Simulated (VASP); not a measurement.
Crystal: NiS2.

```
Ni S
1.0
     1.72553    0.99624    4.91730
    -1.72553    0.99624    4.91730
     0.00000   -1.99247    4.91730
Ni S
1 2
Direct
  0.99997 0.99997 0.99997
  0.40726 0.40726 0.40726
  0.25944 0.25944 0.25944
```

The cell was built by a generator and needn't be a form met in nature.

Base run:

| Quantity | Value |
| --- | --- |
| Program | VASP 6.6.1 |
| Functional | r2SCAN |
| Potentials or basis | VASP PAW PBE potentials, release 64 (Ni, S) |
| Cutoff | 520 eV |
| k mesh | 6 × 6 × 6 |
| Occupations | fermi-dirac, width 0.02 eV |
| Spin | no spin polarisation |

Its results: band gap on the k mesh none (metal or under the smearing width); pressure 0.7 GPa; largest force 0.192 eV/Å.

Task: The run is repeated on the same cell with these changes: dispersion from none to rVV10. What comes out?

Result: Band gap on the k mesh none (metal or under the smearing width); pressure -0.3 GPa; largest force 0.109 eV/Å.

Dispersion adds attraction, which lowers the pressure at fixed volume.


Not every run made on this cell is shown here.

Of two timed runs behind this (inputs of 3 atoms), the shorter took 93 s of wall time and the longer 2.5 min, on one MPI rank of Intel Xeon 6975P-C (Granite Rapids). Of these: r2SCAN single point, 93 s. Launch command: `mpirun -np 1 vasp_std > vasp.out`. The hosts were shared, so the times are rough.
